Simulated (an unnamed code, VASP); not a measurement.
Two plane-wave programs on Ge2P

The input INCAR:

```
PREC     = Accurate       # precision mode
ENCUT    = 600            # plane-wave cutoff, eV
EDIFF    = 1E-6           # SCF threshold, eV
ISMEAR   = 0              # smearing method
SIGMA    = 0.1            # smearing width, eV
LREAL    = F              # projectors in reciprocal space
LASPH    = T              # aspherical terms in the spheres
NELM     = 80             # most SCF steps
ALGO     = Normal         # electronic algorithm
ISIF     = 3              # what is computed and relaxed
LWAVE    = F              # write WAVECAR
LCHARG   = F              # write CHGCAR
GGA      = PE             # functional
IBRION   = 2              # ionic algorithm
NSW      = 90             # ionic steps
EDIFFG   = -0.04          # ionic threshold
```

KPOINTS

```
Automatic mesh
0
Gamma
  6 6 6
```

File POSCAR:

```
Ge2P
1.0
    0.0000000000      2.8844436300      2.8844436300
    2.8844436300      0.0000000000      2.8844436300
    2.8844436300      2.8844436300      0.0000000000
Ge P
2 1
Direct
    0.7500000000      0.7500000000      0.7500000000
    0.2500000000      0.2500000000      0.2500000000
    0.0000000000      0.0000000000      0.0000000000
```

Input for the unnamed code:

```yaml
crystal:
  lattice:
    - [0.0, 2.88444363, 2.88444363]
    - [2.88444363, 0.0, 2.88444363]
    - [2.88444363, 2.88444363, 0.0]
  atoms:
    - { symbol: Ge, position: [0.75, 0.75, 0.75] }
    - { symbol: Ge, position: [0.25, 0.25, 0.25] }
    - { symbol: P, position: [0.0, 0.0, 0.0] }
basis:
  ecutwfc: 420
kpoints:
  mp_grid: { grid: [6, 6, 6] }
hamiltonian:
  xc: pbe
scf:
  occupations: { method: gaussian, width: 0.1 }
  lower_state_search: "off"
output:
  forces: true
  stress: true
  eigenvalues: true
relax:
  adjacent_minimum: "off"
  f_tol: 0.04
  max_steps: 70
  cell: { stress_tol: 0.4 }
```

Change from the starting cell: ordered vacancies on the anion sites of caesium chloride (Fm-3m, No. 225).

Alike in both runs: task relaxation of cell and atoms; functional PBE; k mesh 6 × 6 × 6; occupations gaussian, width 0.1 eV; no spin polarisation.

```csv
,VASP,unnamed code
version,VASP 6.6.1,unnamed code
potentials or method,"VASP PAW PBE potentials, release 64 (Ge_d, P)","scalar-relativistic, plane waves, PAW"
plane-wave cutoff (eV),600,420
valence electrons in the cell,33,33
```

The unnamed code gave:

```
gap on the k mesh at the Fermi level, each at its own relaxed structure (eV) : none
relaxed volume (Å³/atom)                                                     : 20.42
relaxed cell length with the largest relative difference (Å)                 : 4.425
energy change over the relaxation (meV/atom)                                 : -232
```

Question: Estimate VASP's values.

Answer: gap on the k mesh at the Fermi level, each at its own relaxed structure (eV): none; relaxed volume (Å³/atom): 20.37; relaxed cell length with the largest relative difference (Å): 4.421; energy change over the relaxation (meV/atom): -233.

A gap of «none» marks a metal or a gap that the smearing closes.

Caveats: the volume moved by over 15 % (VASP).

How long it took:

|  | unnamed code | VASP |
| --- | --- | --- |
| wall time | 5.4 s | not given |
| run on | 1 thread | 1 core |
| processor | Intel Xeon 6975P-C (Granite Rapids) | Intel Xeon 6975P-C (Granite Rapids) |
| launch command | `dft run input.yaml --threads 1 --pin off --max-ram 2048MiB --backend cpu --events-out ev --progress --plain --runs-dir out` | `mpirun -np 1 vasp_std > vasp.out` |

Each run was timed once on a shared host, so it is rough. The unnamed code's time covers its whole relaxation, of 7 steps. The unnamed code was a development build.
